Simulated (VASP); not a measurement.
VASP runs on ZrO₂ (space group P2_1/c) share one base input (PBEsol GGA, plane waves, VASP's PBE PAW potentials (set 64)) and change the settings named in each case.

INCAR:
```
ALGO = Normal
EDIFF = 1E-6
ENCUT = 400
GGA = PS
ISIF = 2
ISMEAR = 0
LASPH = T
LCHARG = F
LMAXMIX = 4
LREAL = F
LWAVE = F
NELM = 100
PREC = Accurate
SIGMA = 0.01
SYSTEM = ZrO2
```

### POSCAR
```
ZrO2
5.153990
  1.0000000000   0.0000000000   0.0000000000
  0.0000000000   1.0143810912   0.0000000000
 -0.1695511633   0.0000000000   1.0200974391
Zr O
4 8
Cart
  0.5896767605   0.9716249282   0.8062850158
  0.2407720762   0.0427561630   0.2138124232
  0.1559964945   0.4644343826   0.7238611428
  0.6744523422   0.5499467086   0.2962362963
 -0.0738623581   0.1686814316   0.8607888220
  0.9043111948   0.8456996595   0.1593086171
  0.8195356132   0.6758719772   0.6693573366
  0.0109132235   0.3385091139   0.3507401025
  0.5470716051   0.2611219805   0.0218300852
  0.2833772316   0.7532591107   0.9982673539
  0.3681528133   0.7683125261   0.4882186343
  0.4622960235   0.2460685651   0.5318788047
```

**KPOINTS**
```
Automatic mesh
0
Gamma
3 3 3
0.5 0.5 0.5
```

POTCAR, in this order: Zr_sv O (PBE.64 set). Program: vasp_std.

```tsv
change	E(σ→0) (eV/atom)	pressure (GPa)	largest force (eV/Å)
base run	-10.0316	-8.56	0.071
KPOINTS 1×1×1 Γ-centred mesh	-9.8355	-5.22	0.595
KPOINTS 1×1×1 Γ-centred mesh shifted by (0.5, 0.5, 0.5)	-10.1171	-9.93	1.002
KPOINTS 2×2×2 Γ-centred mesh	-10.0278	-8.57	0.076
KPOINTS 2×2×2 Γ-centred mesh shifted by (0.5, 0.5, 0.5)	-10.0348	-8.60	0.067
KPOINTS 3×3×3 Γ-centred mesh	-10.0313	-8.57	0.072
KPOINTS 3×3×3 Γ-centred mesh shifted by (0, 0, 0.5)	-10.0316	-8.55	0.072
```
 Energies of different potentials or functionals have different zeros.  At 400 eV the pressure can carry a Pulay error.

Left out are runs that ran out of time, are held back, or changed the cell or the kind of run, fixed moments of cells without a moment, rows past the twelfth, gaps on odd meshes, pressures of charged cells and columns that move by less than the noise.

The structure comes from a computed database's ZrO2 entry, the monoclinic phase (baddeleyite). The cell was not relaxed at this level, forces remain on its atoms.
